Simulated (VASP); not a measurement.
# Ba2MnMoO6 (Fm-3m) in VASP: single point with r2SCAN

Aim: the single point of Ba2MnMoO6 with r2SCAN.

All numbers are computed with VASP 6.6.1; they aren't measurements. Logs are shortened: lines on timing, memory, paths and dates and some standing lists are left out, and cuts for length are marked.

## 1. The cell of the first run

It takes space group Fm-3m (No. 225, cubic). Conventional cell: a = 8.217 Å, b = 8.217 Å, c = 8.217 Å, α = 90.00°, β = 90.00°, γ = 90.00°. Within 3.8 Å of Ba (site symmetry -43m) lie 12 O at 2.91 Å and 4 Mo at 3.56 Å and 4 Mn at 3.56 Å. Within 2.5 Å of Mo (site symmetry m-3m) lie 6 O at 1.90 Å. O (site symmetry 4mm) has 1 Mo at 1.90 Å and 1 Mn at 2.20 Å within 2.5 Å. Mn (site symmetry m-3m) has 6 O at 2.20 Å within 2.9 Å.

## 2. Single point, r2SCAN

Input file POSCAR:

```
Ba2MnMoO6
1.0
    0.0000000000      4.1082525800      4.1082525800
    4.1082525800      0.0000000000      4.1082525800
    4.1082525800      4.1082525800      0.0000000000
Ba Mo O Mn
2 1 6 1
Direct
    0.2500000000      0.2500000000      0.2500000000
    0.7500000000      0.7500000000      0.7500000000
    0.0000000000      0.0000000000      0.0000000000
    0.7682000000      0.2318000000      0.2318000000
    0.2318000000      0.7682000000      0.2318000000
    0.2318000000      0.7682000000      0.7682000000
    0.7682000000      0.2318000000      0.7682000000
    0.2318000000      0.2318000000      0.7682000000
    0.7682000000      0.7682000000      0.2318000000
    0.5000000000      0.5000000000      0.5000000000
```

Input file INCAR.step1:

```
  PREC = Accurate
  ENCUT = 520
  ISMEAR = -1
  SIGMA = 0.0275
  LREAL = F
  LASPH = T
  NELM = 100
  NBANDS = 52
  GGA = PE
  ALGO = Normal
  EDIFF = 1E-4
  LWAVE = T
  LCHARG = F
```

Input file INCAR.step2:

```
  PREC = Accurate
  ENCUT = 520
  EDIFF = 1E-6
  ISMEAR = -1
  SIGMA = 0.0275
  LREAL = F
  LASPH = T
  NELM = 100
  ALGO = Normal
  ISIF = 2
  LWAVE = F
  LCHARG = F
  METAGGA = R2SCAN
  LMIXTAU = T
  NBANDS = 52
  ISTART = 1
```

Input file KPOINTS:

```
regular mesh
0
Gamma
  7 7 7
```

Potentials or basis: VASP PAW PBE potentials, release 64 (Ba_sv, Mo_sv, O, Mn_pv).

Started as:

```
$ cat potpaw_PBE.64/Ba_sv/POTCAR potpaw_PBE.64/Mo_sv/POTCAR potpaw_PBE.64/O/POTCAR potpaw_PBE.64/Mn_pv/POTCAR > POTCAR
$ cp INCAR.step1 INCAR
$ mpirun -np 1 vasp_std > vasp.out
$ cp INCAR.step2 INCAR
$ mpirun -np 1 vasp_std > vasp.out
```

OUTCAR:

```text
PREC = Accurate
   ENCUT = 520
   EDIFF = 1E-6
   ISMEAR = -1
   LREAL = F
   LASPH = T
   NELM = 100
   ISIF = 2
   METAGGA = R2SCAN
   ISTART = 1

 ion  position               nearest neighbor table
   1  0.250  0.250  0.250-   4 2.91   7 2.91   9 2.91   5 2.91   6 2.91   9 2.91   6 2.91   7 2.91
                             8 2.91   4 2.91   5 2.91   8 2.91   3 3.56   3 3.56   3 3.56   3 3.56
   2  0.750  0.750  0.750-   6 2.91   7 2.91   9 2.91   4 2.91   5 2.91   9 2.91   4 2.91   7 2.91
                             8 2.91   5 2.91   6 2.91   8 2.91   3 3.56  10 3.56  10 3.56   3 3.56
   3  0.000  0.000  0.000-   4 1.90   5 1.90   6 1.90   7 1.90   8 1.90   9 1.90   2 3.56   2 3.56
                             1 3.56   2 3.56   2 3.56   1 3.56   1 3.56   1 3.56
   4  0.768  0.232  0.232-   3 1.90  10 2.20   1 2.91   2 2.91   2 2.91   1 2.91
   5  0.232  0.768  0.232-   3 1.90  10 2.20   1 2.91   2 2.91   2 2.91   1 2.91
   6  0.232  0.768  0.768-   3 1.90  10 2.20   2 2.91   2 2.91   1 2.91   1 2.91
   7  0.768  0.232  0.768-   3 1.90  10 2.20   2 2.91   2 2.91   1 2.91   1 2.91
   8  0.232  0.232  0.768-   3 1.90  10 2.20   1 2.91   2 2.91   2 2.91   1 2.91
   9  0.768  0.768  0.232-   3 1.90  10 2.20   2 2.91   2 2.91   1 2.91   1 2.91
  10  0.500  0.500  0.500-   4 2.20   5 2.20   6 2.20   7 2.20   8 2.20   9 2.20   1 3.56   1 3.56
                             1 3.56   2 3.56   1 3.56   2 3.56   2 3.56   2 3.56

  LATTYP: Found a face centered cubic cell.
 ALAT       =     8.2165051600

  Lattice vectors:

 A1 = (   0.0000000000,   4.1082525800,   4.1082525800)
 A2 = (   4.1082525800,   0.0000000000,   4.1082525800)
 A3 = (   4.1082525800,   4.1082525800,   0.0000000000)

Analysis of symmetry for initial positions (statically):
=====================================================================
 Subroutine PRICEL returns:
 Original cell was already a primitive cell.

 Routine SETGRP: Setting up the symmetry group for a
 face centered cubic supercell.

 Subroutine GETGRP returns: Found 48 space group operations
 (whereof 48 operations were pure point group operations)
 out of a pool of 48 trial point group operations.

The static configuration has the point symmetry O_h .

Analysis of symmetry for dynamics (positions and initial velocities):
=====================================================================
 Subroutine PRICEL returns:
 Original cell was already a primitive cell.

 Routine SETGRP: Setting up the symmetry group for a
 face centered cubic supercell.

 Subroutine GETGRP returns: Found 48 space group operations
 (whereof 48 operations were pure point group operations)
 out of a pool of 48 trial point group operations.

The dynamic configuration has the point symmetry O_h .

 Subroutine INISYM returns: Found 48 space group operations
 (whereof 48 operations are pure point group operations),
 and found     1 'primitive' translations

----------------------------------------------------------------------------------------

                                     Primitive cell

  volume of cell :     138.6760

  direct lattice vectors                    reciprocal lattice vectors
     0.000000000  4.108252580  4.108252580    -0.121706246  0.121706246  0.121706246
     4.108252580  0.000000000  4.108252580     0.121706246 -0.121706246  0.121706246
     4.108252580  4.108252580  0.000000000     0.121706246  0.121706246 -0.121706246

  length of vectors
     5.809946516  5.809946516  5.809946516     0.210801402  0.210801402  0.210801402

  position of ions in fractional coordinates (direct lattice)
     0.250000000  0.250000000  0.250000000
     0.750000000  0.750000000  0.750000000
     0.000000000  0.000000000  0.000000000
     0.768200000  0.231800000  0.231800000
     0.231800000  0.768200000  0.231800000
     0.231800000  0.768200000  0.768200000
     0.768200000  0.231800000  0.768200000
     0.231800000  0.231800000  0.768200000
     0.768200000  0.768200000  0.231800000
     0.500000000  0.500000000  0.500000000

  ion indices of the primitive-cell ions
   primitive index   ion index
                 1           1
                 2           2
                 3           3
                 4           4
                 5           5
                 6           6
                 7           7
                 8           8
                 9           9
                10          10

----------------------------------------------------------------------------------------

 KPOINTS: regular mesh

Automatic generation of k-mesh.
 Grid dimensions read from file:
 generate k-points for:    7    7    7

 Generating k-lattice:

  Cartesian coordinates                     Fractional coordinates (reciprocal lattice)
    -0.017386607  0.017386607  0.017386607     0.142857143  0.000000000  0.000000000
     0.017386607 -0.017386607  0.017386607     0.000000000  0.142857143  0.000000000
     0.017386607  0.017386607 -0.017386607     0.000000000  0.000000000  0.142857143

  Length of vectors
     0.030114486  0.030114486  0.030114486

  Shift w.r.t. Gamma in fractional coordinates (k-lattice)
     0.000000000  0.000000000  0.000000000

 Subroutine IBZKPT returns following result:
 ===========================================

 Found     20 irreducible k-points:

 Following reciprocal coordinates:
            Coordinates               Weight
  0.000000  0.000000  0.000000      1.000000
  0.142857  0.000000  0.000000      8.000000
  0.285714  0.000000  0.000000      8.000000
  0.428571  0.000000  0.000000      8.000000
  0.142857  0.142857  0.000000      6.000000
  0.285714  0.142857  0.000000     24.000000
[... 12 lines left out ...]
 -0.428571  0.428571  0.142857     24.000000
 -0.285714  0.428571  0.142857     24.000000
   k-points           NKPTS =     20   k-points in BZ     NKDIM =     20   number of bands    NBANDS=     52
   number of dos      NEDOS =    301   number of ions     NIONS =     10
   total plane-waves  NPLWV = 110592
   dimension x,y,z NGX =    48 NGY =   48 NGZ =   48
   dimension x,y,z NGXF=    96 NGYF=   96 NGZF=   96
   ions per type =               2   1   6   1
   NGX,Y,Z   is equivalent  to a cutoff of  13.73, 13.73, 13.73 a.u.
   NGXF,Y,Z  is equivalent  to a cutoff of  27.47, 27.47, 27.47 a.u.
 SYSTEM =  unknown system
   PREC   = accura    normal or accurate (medium, high low for compatibility)
   ISTART =      1    job   : 0-new  1-cont  2-samecut
   ICHARG =      0    charge: 1-file 2-atom 10-const
   ISPIN  =      1    spin polarized calculation?
   LNONCOLLINEAR =      F non collinear calculations
   LSORBIT =      F    spin-orbit coupling
   LASPH  =      T    aspherical Exc in radial PAW
   ENCUT  =  520.0 eV  38.22 Ry    6.18 a.u.  10.80 10.80 10.80*2*pi/ulx,y,z
   NELM   =    100;   NELMIN=  2; NELMDL=  0     # of ELM steps
   EDIFF  = 0.1E-05   stopping-criterion for ELM
   LREAL  =      F    real-space projection
   EDIFFG = 0.1E-04   stopping-criterion for IOM
   NSW    =      0    number of steps for IOM
   IBRION =     -1    ionic relax: 0-MD 1-quasi-New 2-CG
   NFREE  =      0    steps in history (QN), initial steepest desc. (CG)
   ISIF   =      2    stress and relaxation
   ISYM   =      2    0-nonsym 1-usesym 2-fastsym
   POTIM  = 0.5000    time-step for ionic-motion
   TEBEG  =    0.0;   TEEND  =   0.0 temperature during run
   PSTRESS=    0.0 pullay stress
   NELECT =      83.0000    total number of electrons
   NUPDOWN=      -1.0000    fix difference up-down
   EMIN   =  10.00;   EMAX   =-10.00  energy-range for DOS
   EFERMI =   0.00;   METHOD = LEGACY
   ISMEAR =    -1;   SIGMA  =   0.03  broadening in eV -4-tet -1-fermi 0-gaus
   EFERMI_NEDOS =   21; number of points for ismear=-14 and -15
   IALGO  =     38    algorithm
   IMIX   =      4    mixing-type and parameters
     AMIX     =   0.40;   BMIX     =  1.00
     AMIX_MAG =   1.60;   BMIX_MAG =  1.00
  volume/ion in A,a.u.               =      13.87        93.58
  Fermi-wavevector in a.u.,A,eV,Ry     =   1.379644  2.607149 25.897571  1.903418
  Thomas-Fermi vector in A             =   2.504595
   LORBIT       =      0    0 simple, 1 ext, 2 COOP (PROOUT), +10 PAW based schemes
   METAGGA = R2SCAN    functional components
   LHFCALC =     F    Hartree Fock is set to
   AEXX    =    0.0000 exact exchange contribution
   IVDW    =     0    specifies the selected vdW correction
   LEPSILON=     F    determine dielectric tensor
   LRPA    =     F    only Hartree local field effects (RPA)
 non-spin polarized calculation
  energy-cutoff  :      520.00
  volume of cell :      138.68
 maximum number of plane-waves:      3756
 NGX is ok and might be reduce to    48
   NGX = 21   NGY = 21   NGZ = 21

 number of electron      83.0000006 magnetization

 Free energy of the ion-electron system (eV)
  ---------------------------------------------------
  ext. energy  EPLUGINS =         0.00000000
  ---------------------------------------------------
  free energy    TOTEN  =      -153.20204287 eV

  energy without entropy =     -153.17543493  energy(sigma->0) =     -153.18873890

 E-fermi :   4.8414     XC(G=0): -11.6023

 val. band max:        4.8403291422   @ k =   0.4286   0.2857   0.0000
 cond. band min:       4.8423353853   @ k =  -0.4286   0.4286   0.1429
 fundamental gap:      0.0020062432
 Fermi energy:         4.8413647446

 k-point     1 :       0.0000    0.0000    0.0000
  band No.  band energies     occupation
      1     -60.2473      2.00000
      2     -44.6436      2.00000
      3     -44.6433      2.00000
      4     -44.6412      2.00000
      5     -33.6757      2.00000
      6     -33.6757      2.00000
[... 44 lines left out ...]
     51       9.9813      0.00000
     52       9.9904      0.00000
[... 1043 lines left out ...]
     51      11.1093      0.00000
     52      11.3597      0.00000

------------------------ aborting loop because EDIFF is reached ----------------------------------------

  FORCE on cell =-STRESS in cart. coord.  units (eV):
  Direction    XX          YY          ZZ          XY          YZ          ZX
  --------------------------------------------------------------------------------------
  -------------------------------------------------------------------------------------
  Total       -4.1822033     -4.1822033     -4.1822033      0.0000000      0.0000000      0.0000000
  in kB      -48.3185977    -48.3185977    -48.3185977      0.0000000      0.0000000      0.0000000
  external PRESSURE =     -48.3185977 kB  Pullay stress =       0.0000000 kB

 VOLUME and BASIS-vectors are now :
 -----------------------------------------------------------------------------
  energy-cutoff  :      520.00
  volume of cell :      138.68
      direct lattice vectors                 reciprocal lattice vectors
     0.000000000  4.108252580  4.108252580    -0.121706246  0.121706246  0.121706246
     4.108252580  0.000000000  4.108252580     0.121706246 -0.121706246  0.121706246
     4.108252580  4.108252580  0.000000000     0.121706246  0.121706246 -0.121706246

 POSITION                                       TOTAL-FORCE (eV/Angst)
 -----------------------------------------------------------------------------------
      2.05413      2.05413      2.05413         0.000000      0.000000      0.000000
      6.16238      6.16238      6.16238         0.000000     -0.000000      0.000000
      0.00000      0.00000      0.00000         0.000000      0.000000      0.000000
      1.90459      4.10825      4.10825         2.204918      0.000000      0.000000
      4.10825      1.90459      4.10825         0.000000      2.204918      0.000000
      6.31192      4.10825      4.10825        -2.204918      0.000000      0.000000
      4.10825      6.31192      4.10825         0.000000     -2.204918      0.000000
      4.10825      4.10825      1.90459         0.000000      0.000000      2.204918
      4.10825      4.10825      6.31192         0.000000      0.000000     -2.204918
      4.10825      4.10825      4.10825         0.000000      0.000000      0.000000
 -----------------------------------------------------------------------------------
    total drift:                               -0.000000      0.000000     -0.000000

  FREE ENERGIE OF THE ION-ELECTRON SYSTEM (eV)
  ---------------------------------------------------
  free  energy   TOTEN  =      -153.2020428695 eV

  energy  without entropy=     -153.1754349345  energy(sigma->0) =     -153.18873890
```

It took 23 min on 1 thread of Intel Xeon 8259CL, shared host; peak memory 0.45 GiB.

What came out:

```
Free energy            : -153.2020 eV
Pressure               : -4.8 GPa
Largest force          : 2.205 eV/Å
Band gap on the k mesh : zero (an odd number of electrons rules out a gap without spin polarisation)
```

Forces on the atoms (eV/Å):
```
Ba   0.000  0.000  0.000
Ba   0.000  0.000  0.000
Mo   0.000  0.000  0.000
O    2.205  0.000  0.000
O    0.000  2.205  0.000
O   -2.205  0.000  0.000
O    0.000 -2.205  0.000
O    0.000  0.000  2.205
O    0.000  0.000 -2.205
Mn   0.000  0.000  0.000
```

Caveat: the cell stands under tension; the PAW data sets were made with another functional, which shifts forces and pressure a little; spin-orbit coupling is left out, which moves the levels of the heavy elements; an odd number of electrons without spin polarisation forces a metal; a magnetic or distorted state may lie lower; the run has no spin polarisation; semilocal functionals often make such compounds metallic where correlation or magnetic order opens a gap, which also shifts bond lengths. With open d or f shells a metallic result of r2SCAN can be an artefact of self-interaction; +U or a hybrid may open a gap.
